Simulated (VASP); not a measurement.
# Li3Ag (P6_3/mmc) in VASP: single point with r2SCAN

Aim: the single point of Li3Ag with r2SCAN.

Program: VASP 6.6.1. These are calculated values, not measurements. Logs are shortened: lines on timing, memory, paths and dates and some standing lists are left out, and cuts for length are marked.

## (1) Starting point

Symmetry: P6_3/mmc, No. 194, hexagonal system. Conventional cell: a = 5.753 Å, b = 5.753 Å, c = 4.618 Å, α = 90.00°, β = 90.00°, γ = 120.00°. Li (site symmetry mm2) is surrounded by 4 Ag at 2.84 to 2.88 Å and 8 Li at 2.85 to 2.88 Å. Around Ag (site symmetry -6m2) lie 12 Li at 2.84 to 2.88 Å.

The cell was built by a generator and needn't be a form met in nature.

## (2) Single point, r2SCAN

Input file POSCAR:

```
Li3Ag
1.0
    5.7534130610      0.0000000000      0.0000000000
   -2.8767065305      4.9826018693      0.0000000000
    0.0000000000      0.0000000000      4.6180016889
Li Ag
6 2
Direct
    0.8330000000      0.6660000000      0.2500000000
    0.1670000000      0.8330000000      0.7500000000
    0.3340000000      0.1670000000      0.2500000000
    0.1670000000      0.3340000000      0.7500000000
    0.8330000000      0.1670000000      0.2500000000
    0.6660000000      0.8330000000      0.7500000000
    0.3333333333      0.6666666667      0.2500000000
    0.6666666667      0.3333333333      0.7500000000
```

Input file INCAR.step1:

```
SYSTEM = Li3Ag
ALGO = Normal
EDIFF = 1E-4
ENCUT = 520
GGA = PE
ISMEAR = 0
LASPH = .True.
LCHARG = .False.
LREAL = .False.
LWAVE = .True.
NBANDS = 30
NELM = 100
PREC = Accurate
SIGMA = 0.1
```

Input file INCAR.step2:

```
SYSTEM = Li3Ag
ALGO = Normal
EDIFF = 1E-6
ENCUT = 520
ISIF = 2
ISMEAR = 0
ISTART = 1
LASPH = .True.
LCHARG = .False.
LMIXTAU = .True.
LREAL = .False.
LWAVE = .False.
METAGGA = R2SCAN
NBANDS = 30
NELM = 100
PREC = Accurate
SIGMA = 0.1
```

Input file KPOINTS:

```
k-points
0
Gamma
  6 6 4
  0 0 0
```

Potentials or basis: VASP PAW PBE potentials, release 64 (Li_sv, Ag).

Run with:

```console
$ cat potpaw_PBE.64/Li_sv/POTCAR potpaw_PBE.64/Ag/POTCAR > POTCAR
$ cp INCAR.step1 INCAR
$ mpirun -np 1 vasp_std > vasp.out
$ cp INCAR.step2 INCAR
$ mpirun -np 1 vasp_std > vasp.out
```

OUTCAR:

```text
SYSTEM = Li3Ag
   EDIFF = 1E-6
   ENCUT = 520
   ISIF = 2
   ISMEAR = 0
   ISTART = 1
   LASPH = .True.
   LREAL = .False.
   METAGGA = R2SCAN
   NELM = 100
   PREC = Accurate

 ion  position               nearest neighbor table
   1  0.833  0.666  0.250-   8 2.84   8 2.84   7 2.88   7 2.88
   2  0.167  0.833  0.750-   7 2.84   7 2.84   8 2.88   8 2.88
   3  0.334  0.167  0.250-   8 2.84   8 2.84   7 2.88   7 2.88
   4  0.167  0.334  0.750-   7 2.84   7 2.84   8 2.88   8 2.88
   5  0.833  0.167  0.250-   8 2.84   8 2.84   7 2.88   7 2.88
   6  0.666  0.833  0.750-   7 2.84   7 2.84   8 2.88   8 2.88
   7  0.333  0.667  0.250-   2 2.84   2 2.84   6 2.84   6 2.84   4 2.84   4 2.84   1 2.88   3 2.88
                             5 2.88   5 2.88   1 2.88   3 2.88
   8  0.667  0.333  0.750-   5 2.84   5 2.84   3 2.84   3 2.84   1 2.84   1 2.84   4 2.88   6 2.88
                             2 2.88   2 2.88   4 2.88   6 2.88

  LATTYP: Found a hexagonal cell.
 ALAT       =     5.7534130610
 C/A-ratio  =     0.8026542923

  Lattice vectors:

 A1 = (   5.7534130610,   0.0000000000,   0.0000000000)
 A2 = (  -2.8767065305,   4.9826018693,   0.0000000000)
 A3 = (   0.0000000000,   0.0000000000,   4.6180016889)

Analysis of symmetry for initial positions (statically):
=====================================================================
 Subroutine PRICEL returns:
 Original cell was already a primitive cell.

 Routine SETGRP: Setting up the symmetry group for a
 hexagonal supercell.

 Subroutine GETGRP returns: Found 24 space group operations
 (whereof 12 operations were pure point group operations)
 out of a pool of 24 trial point group operations.

The static configuration has the point symmetry D_3d.
 The point group associated with its full space group is D_6h.

Analysis of symmetry for dynamics (positions and initial velocities):
=====================================================================
 Subroutine PRICEL returns:
 Original cell was already a primitive cell.

 Routine SETGRP: Setting up the symmetry group for a
 hexagonal supercell.

 Subroutine GETGRP returns: Found 24 space group operations
 (whereof 12 operations were pure point group operations)
 out of a pool of 24 trial point group operations.

The dynamic configuration has the point symmetry D_3d.
 The point group associated with its full space group is D_6h.

 Subroutine INISYM returns: Found 24 space group operations
 (whereof 12 operations are pure point group operations),
 and found     1 'primitive' translations

----------------------------------------------------------------------------------------

                                     Primitive cell

  volume of cell :     132.3841

  direct lattice vectors                    reciprocal lattice vectors
     5.753413061  0.000000000  0.000000000     0.173809874  0.100349178  0.000000000
    -2.876706530  4.982601869  0.000000000     0.000000000  0.200698355  0.000000000
     0.000000000  0.000000000  4.618001689     0.000000000  0.000000000  0.216543879

  length of vectors
     5.753413061  5.753413061  4.618001689     0.200698355  0.200698355  0.216543879

  position of ions in fractional coordinates (direct lattice)
     0.833000000  0.666000000  0.250000000
     0.167000000  0.833000000  0.750000000
     0.334000000  0.167000000  0.250000000
     0.167000000  0.334000000  0.750000000
     0.833000000  0.167000000  0.250000000
     0.666000000  0.833000000  0.750000000
     0.333333333  0.666666667  0.250000000
     0.666666667  0.333333333  0.750000000

  ion indices of the primitive-cell ions
   primitive index   ion index
                 1           1
                 2           2
                 3           3
                 4           4
                 5           5
                 6           6
                 7           7
                 8           8

----------------------------------------------------------------------------------------

 KPOINTS: k-points

Automatic generation of k-mesh.
 Grid dimensions read from file:
 generate k-points for:    6    6    4

 Generating k-lattice:

  Cartesian coordinates                     Fractional coordinates (reciprocal lattice)
     0.028968312  0.016724863  0.000000000     0.166666667 -0.000000000  0.000000000
     0.000000000  0.033449726  0.000000000     0.000000000  0.166666667  0.000000000
     0.000000000  0.000000000  0.054135970     0.000000000  0.000000000  0.250000000

  Length of vectors
     0.033449726  0.033449726  0.054135970

  Shift w.r.t. Gamma in fractional coordinates (k-lattice)
     0.000000000  0.000000000  0.000000000

 Subroutine IBZKPT returns following result:
 ===========================================

 Found     21 irreducible k-points:

 Following reciprocal coordinates:
            Coordinates               Weight
  0.000000  0.000000  0.000000      1.000000
  0.166667  0.000000  0.000000      6.000000
  0.333333  0.000000  0.000000      6.000000
  0.500000  0.000000  0.000000      3.000000
  0.166667  0.166667  0.000000      6.000000
  0.333333  0.166667  0.000000     12.000000
[... 13 lines left out ...]
  0.333333  0.166667  0.500000     12.000000
  0.333333  0.333333  0.500000      2.000000
   k-points           NKPTS =     21   k-points in BZ     NKDIM =     21   number of bands    NBANDS=     30
   number of dos      NEDOS =    301   number of ions     NIONS =      8
   total plane-waves  NPLWV =  82944
   dimension x,y,z NGX =    48 NGY =   48 NGZ =   36
   dimension x,y,z NGXF=    96 NGYF=   96 NGZF=   72
   ions per type =               6   2
   NGX,Y,Z   is equivalent  to a cutoff of  13.87, 13.87, 12.96 a.u.
   NGXF,Y,Z  is equivalent  to a cutoff of  27.74, 27.74, 25.92 a.u.
 SYSTEM =  Li3Ag
   PREC   = accura    normal or accurate (medium, high low for compatibility)
   ISTART =      1    job   : 0-new  1-cont  2-samecut
   ICHARG =      0    charge: 1-file 2-atom 10-const
   ISPIN  =      1    spin polarized calculation?
   LNONCOLLINEAR =      F non collinear calculations
   LSORBIT =      F    spin-orbit coupling
   LASPH  =      T    aspherical Exc in radial PAW
   ENCUT  =  520.0 eV  38.22 Ry    6.18 a.u.  10.70 10.70  8.59*2*pi/ulx,y,z
   NELM   =    100;   NELMIN=  2; NELMDL=  0     # of ELM steps
   EDIFF  = 0.1E-05   stopping-criterion for ELM
   LREAL  =      F    real-space projection
   EDIFFG = 0.1E-04   stopping-criterion for IOM
   NSW    =      0    number of steps for IOM
   IBRION =     -1    ionic relax: 0-MD 1-quasi-New 2-CG
   NFREE  =      0    steps in history (QN), initial steepest desc. (CG)
   ISIF   =      2    stress and relaxation
   ISYM   =      2    0-nonsym 1-usesym 2-fastsym
   POTIM  = 0.5000    time-step for ionic-motion
   TEBEG  =    0.0;   TEEND  =   0.0 temperature during run
   PSTRESS=    0.0 pullay stress
   NELECT =      40.0000    total number of electrons
   NUPDOWN=      -1.0000    fix difference up-down
   EMIN   =  10.00;   EMAX   =-10.00  energy-range for DOS
   EFERMI =   0.00;   METHOD = LEGACY
   ISMEAR =     0;   SIGMA  =   0.10  broadening in eV -4-tet -1-fermi 0-gaus
   EFERMI_NEDOS =   21; number of points for ismear=-14 and -15
   IALGO  =     38    algorithm
   IMIX   =      4    mixing-type and parameters
     AMIX     =   0.40;   BMIX     =  1.00
     AMIX_MAG =   1.60;   BMIX_MAG =  1.00
  volume/ion in A,a.u.               =      16.55       111.67
  Fermi-wavevector in a.u.,A,eV,Ry     =   1.098541  2.075941 16.419403  1.206792
  Thomas-Fermi vector in A             =   2.234920
   LORBIT       =      0    0 simple, 1 ext, 2 COOP (PROOUT), +10 PAW based schemes
   METAGGA = R2SCAN    functional components
   LHFCALC =     F    Hartree Fock is set to
   AEXX    =    0.0000 exact exchange contribution
   IVDW    =     0    specifies the selected vdW correction
   LEPSILON=     F    determine dielectric tensor
   LRPA    =     F    only Hartree local field effects (RPA)
 non-spin polarized calculation
 Gauss-broadening in eV      SIGMA  =   0.10
  energy-cutoff  :      520.00
  volume of cell :      132.38
 maximum number of plane-waves:      3605
 NGX is ok and might be reduce to    48
   NGX = 21   NGY = 21   NGZ = 17

 number of electron      39.9999976 magnetization

 Free energy of the ion-electron system (eV)
  ---------------------------------------------------
  ext. energy  EPLUGINS =         0.00000000
  ---------------------------------------------------
  free energy    TOTEN  =       -57.90329519 eV

  energy without entropy =      -57.89185806  energy(sigma->0) =      -57.89757663

 E-fermi :   2.9708     XC(G=0):  -9.3982

 val. band max:        2.9122998516   @ k =   0.1667   0.0000   0.2500
 cond. band min:       2.9974689150   @ k =   0.0000   0.0000   0.0000
 fundamental gap:      0.0851690634
 Fermi energy:         2.9708203063

 k-point     1 :       0.0000    0.0000    0.0000
  band No.  band energies     occupation
      1     -44.6875      2.00000
      2     -44.6606      2.00000
      3     -44.6606      2.00000
      4     -44.6583      2.00000
      5     -44.6469      2.00000
      6     -44.6469      2.00000
[... 22 lines left out ...]
     29      10.2724      0.00000
     30      10.4149      0.00000

 k-point     2 :       0.1667    0.0000    0.0000
  band No.  band energies     occupation
      1     -44.6860      2.00000
      2     -44.6622      2.00000
      3     -44.6606      2.00000
      4     -44.6577      2.00000
      5     -44.6473      2.00000
      6     -44.6468      2.00000
[... 22 lines left out ...]
     29      10.2419      0.00000
     30      11.0937      0.00000

 k-point     3 :       0.3333    0.0000    0.0000
  band No.  band energies     occupation
      1     -44.6821      2.00000
      2     -44.6666      2.00000
      3     -44.6607      2.00000
      4     -44.6559      2.00000
      5     -44.6485      2.00000
      6     -44.6467      2.00000
[... 583 lines left out ...]
     29      11.4130      0.00000
     30      11.4130      0.00000

 k-point    21 :       0.3333    0.3333    0.5000
  band No.  band energies     occupation
      1     -44.6633      2.00000
      2     -44.6633      2.00000
      3     -44.6632      2.00000
      4     -44.6632      2.00000
      5     -44.6537      2.00000
      6     -44.6537      2.00000
[... 22 lines left out ...]
     29      12.6077      0.00000
     30      12.6077      0.00000

------------------------ aborting loop because EDIFF is reached ----------------------------------------

  FORCE on cell =-STRESS in cart. coord.  units (eV):
  Direction    XX          YY          ZZ          XY          YZ          ZX
  --------------------------------------------------------------------------------------
  -------------------------------------------------------------------------------------
  Total       -0.0346591     -0.0346591      0.1570697      0.0000000      0.0000000      0.0000000
  in kB       -0.4194611     -0.4194611      1.9009346      0.0000000      0.0000000      0.0000000
  external PRESSURE =       0.3540042 kB  Pullay stress =       0.0000000 kB

 VOLUME and BASIS-vectors are now :
 -----------------------------------------------------------------------------
  energy-cutoff  :      520.00
  volume of cell :      132.38
      direct lattice vectors                 reciprocal lattice vectors
     5.753413061  0.000000000  0.000000000     0.173809874  0.100349178  0.000000000
    -2.876706530  4.982601869  0.000000000     0.000000000  0.200698355  0.000000000
     0.000000000  0.000000000  4.618001689     0.000000000  0.000000000  0.216543879

 POSITION                                       TOTAL-FORCE (eV/Angst)
 -----------------------------------------------------------------------------------
      2.87671      3.31841      1.15450         0.000000     -0.239426      0.000000
     -1.43548      4.15051      3.46350         0.207349     -0.119713      0.000000
      1.44123      0.83209      1.15450         0.207349      0.119713      0.000000
      0.00000      1.66419      3.46350         0.000000      0.239426     -0.000000
      4.31218      0.83209      1.15450        -0.207349      0.119713      0.000000
      1.43548      4.15051      3.46350        -0.207349     -0.119713     -0.000000
     -0.00000      3.32173      1.15450         0.000000     -0.000000      0.000000
      2.87671      1.66087      3.46350         0.000000     -0.000000      0.000000
 -----------------------------------------------------------------------------------
    total drift:                               -0.000000      0.000000      0.000000

  FREE ENERGIE OF THE ION-ELECTRON SYSTEM (eV)
  ---------------------------------------------------
  free  energy   TOTEN  =       -57.9032951885 eV

  energy  without entropy=      -57.8918580620  energy(sigma->0) =      -57.89757663
```

Wall time 11 min (1 thread of Intel Xeon Platinum 8259CL at 2.50GHz (Skylake/Cascade Lake), shared host); peak memory 0.33 GiB.

Results:

```
Free energy            : -57.9033 eV
Largest force          : 0.239 eV/Å
Band gap on the k mesh : none (metal or under the smearing width)
```

Forces in eV/Å, atoms in the order of the input:
```
Li   0.000 -0.239  0.000
Li   0.207 -0.120  0.000
Li   0.207  0.120  0.000
Li   0.000  0.239  0.000
Li  -0.207  0.120  0.000
Li  -0.207 -0.120  0.000
Ag   0.000  0.000  0.000
Ag   0.000  0.000  0.000
```

Caveat: the cutoff is under 1.25 times the usual one of these potentials, so pressure, stress and relaxed cells hold a basis-set (Pulay) error; the PAW data sets were made with another functional, which shifts forces and pressure a little.
